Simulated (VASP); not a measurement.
# Adsorption sites of CO on Mo(110), part 7 of 9

Aim: adsorption energies of CO on the high-symmetry sites of Mo(110), at a coverage of 1/4.

VASP 6.6.1, plane waves and PAW; the level of theory is named at each step.

So far. Step 9 (Potential and states with the adsorbate, site …): The vacuum level lies 5.67 eV above the Fermi level at the upper face; the two faces differ by 1.18 eV, the step that the slab's dipole of 0.184 e·Å makes.

## 11. Going on with the relaxation

Level of this step: RPBE, no spin polarisation; plane waves and PAW (Mo, C, O) (VASP).

The relaxation goes on from its last finished geometry.

File INCAR:

```
SYSTEM = Mo12CO
PREC = Normal
ENCUT = 440
EDIFF = 1E-05
NELM = 120
ISMEAR = 1
SIGMA = 0.15
LREAL = Auto
ALGO = Fast
GGA = RP
NBANDS = 55
LASPH = .TRUE.
LORBIT = 11
LWAVE = .FALSE.
LCHARG = .FALSE.
KPAR = 2
NCORE = 2
IBRION = 1
NSW = 50
ISIF = 2
EDIFFG = -0.03
POTIM = 0.3
MAXMIX = 40
IDIPOL = 3
LDIPOL = .TRUE.
DIPOL = 0.5 0.5 0.524
```

File POSCAR:

```
Mo12CO
1.0
    6.3286272748      0.0000000000      0.0000000000
    3.1643136374      4.4750152616      0.0000000000
    0.0000000000      0.0000000000     19.4750152616
Mo C O
12 1 1
Selective dynamics
Direct
    0.0000000000      0.0000000000      0.3851088100  F F F
    0.5000000000      0.0000000000      0.3851088100  F F F
    0.0000000000      0.5000000000      0.3851088100  F F F
    0.5000000000      0.5000000000      0.3851088100  F F F
    0.7500000000      0.5000000000      0.4966300617  T T T
    0.2500000000      0.5000000000      0.4966300617  T T T
    0.7500000000      0.0000000000      0.4936992203  T T T
    0.2500000000      0.0000000000      0.4949427506  T T T
    0.9940756633      0.0000000000      0.6079126077  T T T
    0.5059243367      0.0000000000      0.6079126077  T T T
    0.0083479424      0.4833041152      0.6086288620  T T T
    0.4916520576      0.5166958848      0.6086288620  T T T
    0.2500000000      0.0000000000      0.6836964919  T T T
    0.2500000000      0.0000000000      0.7459619780  T T T
```

File KPOINTS:

```
Automatic mesh
0
Gamma
5 5 1
0 0 0
```

Potentials, in the order of the species: Mo, C and O (PBE family, release 64).

Launch:

```
> mpirun -np 4 vasp_std
```

Output:

```text
[... set-up lines as in an earlier step ...]
 entering main loop
       N       E                     dE             d eps       ncg     rms          rms(c)
DAV:   1     0.417968661293E+03    0.41797E+03   -0.29132E+04  1014   0.105E+03
DAV:   2    -0.830887519028E+02   -0.50106E+03   -0.47302E+03  1312   0.240E+02
DAV:   3    -0.137872712995E+03   -0.54784E+02   -0.52437E+02  1311   0.752E+01
DAV:   4    -0.141713243444E+03   -0.38405E+01   -0.37440E+01  1604   0.179E+01
DAV:   5    -0.141843933911E+03   -0.13069E+00   -0.12931E+00  1517   0.333E+00    0.431E+01
RMM:   6    -0.141840141595E+03    0.37923E-02   -0.41544E+01  1063   0.182E+01    0.218E+01
RMM:   7    -0.208958425270E+03   -0.67118E+02   -0.20460E+02  1453   0.313E+01    0.315E+01
RMM:   8    -0.132987945736E+03    0.75970E+02   -0.41244E+01  1042   0.196E+01    0.114E+01
RMM:   9    -0.131341640708E+03    0.16463E+01   -0.19759E+01  1259   0.110E+01    0.702E+00
RMM:  10    -0.130966832731E+03    0.37481E+00   -0.31210E+00  1110   0.572E+00    0.399E+00
RMM:  11    -0.130921635970E+03    0.45197E-01   -0.32123E+00  1364   0.395E+00    0.258E+00
RMM:  12    -0.130866623652E+03    0.55012E-01   -0.64287E-01  1158   0.232E+00    0.145E+00
RMM:  13    -0.130858520596E+03    0.81031E-02   -0.18000E-01  1213   0.131E+00    0.897E-01
RMM:  14    -0.130845144818E+03    0.13376E-01   -0.71670E-02  1163   0.780E-01    0.491E-01
RMM:  15    -0.130842900276E+03    0.22445E-02   -0.29138E-02  1328   0.423E-01    0.336E-01
RMM:  16    -0.130840343660E+03    0.25566E-02   -0.18610E-02  1181   0.354E-01    0.133E-01
RMM:  17    -0.130840086641E+03    0.25702E-03   -0.69752E-03  1384   0.189E-01    0.186E-01
RMM:  18    -0.130839061321E+03    0.10253E-02   -0.21103E-03  1198   0.117E-01    0.174E-01
RMM:  19    -0.130837632809E+03    0.14285E-02   -0.20431E-03  1249   0.104E-01    0.703E-02
RMM:  20    -0.130837303162E+03    0.32965E-03   -0.59432E-04  1113   0.695E-02    0.403E-02
RMM:  21    -0.130837289465E+03    0.13697E-04   -0.35642E-04  1210   0.464E-02    0.319E-02
RMM:  22    -0.130837317981E+03   -0.28517E-04   -0.12543E-04   965   0.253E-02    0.158E-02
RMM:  23    -0.130837367682E+03   -0.49701E-04   -0.74419E-05   820   0.211E-02    0.125E-02
RMM:  24    -0.130837448213E+03   -0.80531E-04   -0.48277E-05   765   0.175E-02    0.694E-03
RMM:  25    -0.130837480576E+03   -0.32362E-04   -0.19248E-05   645   0.116E-02    0.655E-03
RMM:  26    -0.130837510050E+03   -0.29475E-04   -0.91079E-06   610   0.775E-03    0.375E-03
RMM:  27    -0.130837550202E+03   -0.40151E-04   -0.98360E-06   622   0.832E-03    0.395E-03
RMM:  28    -0.130837569592E+03   -0.19390E-04   -0.35528E-06   552   0.517E-03    0.275E-03
RMM:  29    -0.130837579195E+03   -0.96034E-05   -0.17509E-06   450   0.384E-03
   1 F= -.13083758E+03 E0= -.13084331E+03  d E =-.130838E+03
 BRION: g(F)=  0.466E-03 g(S)=  0.000E+00
 bond charge predicted
       N       E                     dE             d eps       ncg     rms          rms(c)
DAV:   1    -0.130837187029E+03    0.38256E-03   -0.62637E-02  1255   0.855E-01    0.968E-02
RMM:   2    -0.130837577625E+03   -0.39060E-03   -0.28066E-03  1126   0.159E-01    0.102E-01
RMM:   3    -0.130837395693E+03    0.18193E-03   -0.92607E-04  1072   0.104E-01    0.834E-02
RMM:   4    -0.130837167934E+03    0.22776E-03   -0.59779E-04  1009   0.662E-02    0.114E-02
RMM:   5    -0.130837213431E+03   -0.45497E-04   -0.16436E-04   977   0.322E-02    0.694E-03
RMM:   6    -0.130837223196E+03   -0.97650E-05   -0.17347E-05   641   0.125E-02
   2 F= -.13083722E+03 E0= -.13084292E+03  d E =0.355999E-03
 BRION: g(F)=  0.353E-02 g(S)=  0.000E+00 retain N=  1 mean eig= 0.27
 eig:   0.268
 bond charge predicted
       N       E                     dE             d eps       ncg     rms          rms(c)
DAV:   1    -0.130837670732E+03   -0.45730E-03   -0.33499E-02  1139   0.602E-01    0.714E-02
RMM:   2    -0.130837688449E+03   -0.17717E-04   -0.81246E-04   987   0.102E-01    0.134E-02
RMM:   3    -0.130837702112E+03   -0.13663E-04   -0.19343E-04   946   0.426E-02    0.159E-02
RMM:   4    -0.130837702563E+03   -0.45091E-06   -0.28985E-05   700   0.174E-02
   3 F= -.13083770E+03 E0= -.13084340E+03  d E =-.479367E-03
 BRION: g(F)=  0.327E-04 g(S)=  0.000E+00 retain N=  1 mean eig= 0.25
 eig:   0.248
 reached required accuracy - stopping structural energy minimisation
```

Run time: 60 s. Hardware: 4 MPI ranks of Intel Xeon 6975P-C (Granite Rapids), shared host; peak memory 1 GiB.

From OUTCAR (step 11):

```text
   NELECT =      82.0000    total number of electrons

 dipolmoment           0.000000      0.000000      0.216752 electrons x Angstroem

 E-fermi :  -0.6929

 k-point     1 :       0.0000    0.0000    0.0000
  band No.  band energies     occupation
    ...
     33      -1.7186      2.00000
     34      -1.5382      2.00000
     35      -1.2836      2.00000
     36      -0.7831      1.84117
     37      -0.6703      0.74794
     38      -0.4724     -0.05789
     39      -0.0410     -0.00000
     40       0.1817     -0.00000
     41       0.2400     -0.00000
     42       0.4378     -0.00000
    ...

  Total      -11.6222567    -10.5034786     -0.4614594      0.0000000      0.0000000      0.0000000
  in kB      -33.7613031    -30.5113828     -1.3404859      0.0000000      0.0000000      0.0000000
  external PRESSURE =     -21.8710573 kB  Pullay stress =       0.0000000 kB

 POSITION                                       TOTAL-FORCE (eV/Angst)
 -----------------------------------------------------------------------------------
      0.00000      0.00000      7.50000        -0.121961     -0.000000      0.071164
      3.16431      0.00000      7.50000         0.121961     -0.000000      0.071164
      1.58216      2.23751      7.50000        -0.000000      0.099726     -0.037701
      4.74647      2.23751      7.50000         0.000000     -0.099726     -0.037701
      6.32863      2.23751      9.67161         0.000000     -0.000000     -0.007611
      3.16431      2.23751      9.67161         0.000000     -0.000000     -0.007611
      4.74647      0.00000      9.61510         0.000000     -0.000000      0.001403
      1.58216      0.00000      9.63883         0.000000     -0.000000     -0.006385
      6.29075      0.00000     11.83883        -0.005161     -0.000000     -0.005314
      3.20219      0.00000     11.83883         0.005161     -0.000000     -0.005314
      1.58216      2.16312     11.85223        -0.000000      0.007223     -0.017869
      4.74647      2.31190     11.85223         0.000000     -0.007223     -0.017869
      1.58216      0.00000     13.31438         0.000000     -0.000000     -0.007886
      1.58216      0.00000     14.52819         0.000000     -0.000000      0.007533
 -----------------------------------------------------------------------------------
    total drift:                               -0.000082     -0.000116     -0.000960

  FREE ENERGIE OF THE ION-ELECTRON SYSTEM (eV)
  ---------------------------------------------------
  free  energy   TOTEN  =      -130.8377025627 eV

  energy  without entropy=     -130.8548042094  energy(sigma->0) =     -130.84340311

 vacuum level on the upper side and lower side of the slab         5.144         3.756

[... 9 parts as in an earlier step ...]

[... 9 further parts left out ...]
```

CONTCAR:

```
Mo12CO
   1.00000000000000
     6.3286272747999996    0.0000000000000000    0.0000000000000000
     3.1643136373999998    4.4750152616000003    0.0000000000000000
     0.0000000000000000    0.0000000000000000   19.4750152615999994
  Mo              C               O
    12     1     1
Selective dynamics
Direct
     0.0000000000000000    0.0000000000000000    0.3851088099999984   F   F   F
     0.5000000000000000    0.0000000000000000    0.3851088099999984   F   F   F
     0.0000000000000000    0.5000000000000000    0.3851088099999984   F   F   F
     0.5000000000000000    0.5000000000000000    0.3851088099999984   F   F   F
     0.7500000000000000    0.5000000000000000    0.4966161519801821   T   T   T
     0.2500000000000000    0.5000000000000000    0.4966161519801821   T   T   T
     0.7500000000000000    0.0000000000000000    0.4937144104314883   T   T   T
     0.2500000000000000    0.0000000000000000    0.4949331455140270   T   T   T
     0.9940143378808456    0.0000000000000000    0.6078983691710106   T   T   T
     0.5059856621191544    0.0000000000000000    0.6078983691710106   T   T   T
     0.0083117586338443    0.4833764827323113    0.6085863545235789   T   T   T
     0.4916882413661556    0.5166235172676887    0.6085863545235789   T   T   T
     0.2500000000000000    0.0000000000000000    0.6836645429850513   T   T   T
     0.2500000000000000    0.0000000000000000    0.7459911355958541   T   T   T
```

Hardly anything moved in the relaxation; the energy changed by under 0.2 meV an atom.

This step gave:

```
electronic steps        : 39
free energy (TOTEN)     : -130.8377 eV
energy at zero smearing : -130.8434 eV
Fermi energy            : -0.6929 eV
dipole moment           : 0, 0, 0.2168 e·Å
```

The run ended after 3 ionic steps, 0.000 eV below its first step, once the forces on the free atoms met EDIFFG = -0.03.

## 12. Potential and states with the adsorbate, site longbridge

File INCAR:

```
SYSTEM = Mo12CO
PREC = Normal
ENCUT = 440
EDIFF = 1E-06
NELM = 120
ISMEAR = 1
SIGMA = 0.15
LREAL = Auto
ALGO = Fast
GGA = RP
NBANDS = 55
LASPH = .TRUE.
LORBIT = 11
LWAVE = .FALSE.
LCHARG = .FALSE.
KPAR = 2
NCORE = 2
IDIPOL = 3
LDIPOL = .TRUE.
DIPOL = 0.5 0.5 0.527
LVHAR = .TRUE.
LVACPOTAV = .TRUE.
NEDOS = 1500
```

File POSCAR:

```
Mo12CO
1.0
    6.3286272748      0.0000000000      0.0000000000
    3.1643136374      4.4750152616      0.0000000000
    0.0000000000      0.0000000000     19.4750152616
Mo C O
12 1 1
Selective dynamics
Direct
    0.0000000000      0.0000000000      0.3851088100  F F F
    0.5000000000      0.0000000000      0.3851088100  F F F
    0.0000000000      0.5000000000      0.3851088100  F F F
    0.5000000000      0.5000000000      0.3851088100  F F F
    0.7500000000      0.5000000000      0.4966161520  T T T
    0.2500000000      0.5000000000      0.4966161520  T T T
    0.7500000000      0.0000000000      0.4937144104  T T T
    0.2500000000      0.0000000000      0.4949331455  T T T
    0.9940143379      0.0000000000      0.6078983692  T T T
    0.5059856621      0.0000000000      0.6078983692  T T T
    0.0083117586      0.4833764827      0.6085863545  T T T
    0.4916882414      0.5166235173      0.6085863545  T T T
    0.2500000000      0.0000000000      0.6836645430  T T T
    0.2500000000      0.0000000000      0.7459911356  T T T
```

KPOINTS is that of step 11.

Launch:

```
> mpirun -np 4 vasp_std
```

Output:

```text
[... set-up lines as in an earlier step ...]
 entering main loop
       N       E                     dE             d eps       ncg     rms          rms(c)
DAV:   1     0.420921817183E+03    0.42092E+03   -0.29099E+04  1006   0.105E+03
DAV:   2    -0.826051753216E+02   -0.50353E+03   -0.47567E+03  1312   0.240E+02
DAV:   3    -0.137778484112E+03   -0.55173E+02   -0.52813E+02  1310   0.753E+01
DAV:   4    -0.141714839710E+03   -0.39364E+01   -0.38405E+01  1612   0.181E+01
[...]
RMM:  29    -0.130837694349E+03   -0.99689E-05   -0.91791E-07   761   0.221E-03    0.188E-03
RMM:  30    -0.130837700849E+03   -0.65008E-05   -0.63685E-07   725   0.181E-03    0.139E-03
RMM:  31    -0.130837701735E+03   -0.88543E-06   -0.30523E-07   575   0.129E-03
 [... a notice as in an earlier step ...]

   1 F= -.13083770E+03 E0= -.13084341E+03  d E =0.171118E-01
```

It took 42 s on 4 MPI ranks; peak memory 1 GiB; 2.7 min of CPU time.

Parts of OUTCAR (step 12):

```text
  Total      -11.5998708    -10.4817469     -0.4644082      0.0000000      0.0000000      0.0000000
  in kB      -33.6962747    -30.4482549     -1.3490518      0.0000000      0.0000000      0.0000000
  external PRESSURE =     -21.8311938 kB  Pullay stress =       0.0000000 kB

 POSITION                                       TOTAL-FORCE (eV/Angst)
 -----------------------------------------------------------------------------------
      0.00000      0.00000      7.50000        -0.121906      0.000000      0.071768
      3.16431      0.00000      7.50000         0.121906      0.000000      0.071768
      1.58216      2.23751      7.50000         0.000000      0.099706     -0.036999
      4.74647      2.23751      7.50000        -0.000000     -0.099706     -0.036999
      6.32863      2.23751      9.67161         0.000000      0.000000     -0.007204
      3.16431      2.23751      9.67161         0.000000      0.000000     -0.007204
      4.74647      0.00000      9.61510         0.000000      0.000000      0.002172
      1.58216      0.00000      9.63883         0.000000      0.000000     -0.005968
      6.29075      0.00000     11.83883        -0.005565      0.000000     -0.005217
      3.20219      0.00000     11.83883         0.005565      0.000000     -0.005217
      1.58216      2.16312     11.85223         0.000000      0.007319     -0.017591
      4.74647      2.31190     11.85223         0.000000     -0.007319     -0.017591
      1.58216      0.00000     13.31438         0.000000      0.000000     -0.004293
      1.58216      0.00000     14.52819         0.000000      0.000000     -0.001425
 -----------------------------------------------------------------------------------
    total drift:                               -0.000082     -0.000116     -0.008261

  FREE ENERGIE OF THE ION-ELECTRON SYSTEM (eV)
  ---------------------------------------------------
  free  energy   TOTEN  =      -130.8377017349 eV

  energy  without entropy=     -130.8548135033  energy(sigma->0) =     -130.84340566

[... 2 parts as in an earlier step ...]

[... 1 further part left out ...]
[key lines of the parts left out:]
E-fermi :  -0.6994
```

The map of layer states is cut here 0.5 eV above the Fermi level, so it leaves out the states above that.

At the end the adsorbate's closest contact with the slab is C-Mo at 2.19 Å, 1.62 Å to the side of the slab's atom, and its lowest atom lies 1.46 Å above the highest atom of the slab.

The vacuum level lies 5.91 eV above the Fermi level at the upper face; the two faces differ by 1.39 eV, the step that the slab's dipole of 0.217 e·Å makes.

VASP counts the dipole in electrons times Å, so a positive number points the physical dipole along −c.

The program warns that it found no field-free vacuum at its default tolerance, so these levels carry more doubt.

On this mesh the fine structure of the density of states is sampling noise, and high empty states may be cut by the number of bands.

(Continued in part 8 of 9.)

[Lines on the potential files, build, host, timing and source positions are cut from VASP's logs without a mark.]

[Logs are printed without paths, hosts, clocks, repeated set-up lines and the standing remarks that a program may print on its own settings, such as how far it seeks lower states.]

[Hosts, paths, dates, database ids (printed as entryN), source tags and the programs' standing remarks are cut or masked in the printed files.]

[Runs that stopped without an error message from VASP are left out.]

[In band tables of VASP the shares of atoms and orbitals are scaled to a sum of 1 inside the atoms' spheres.]
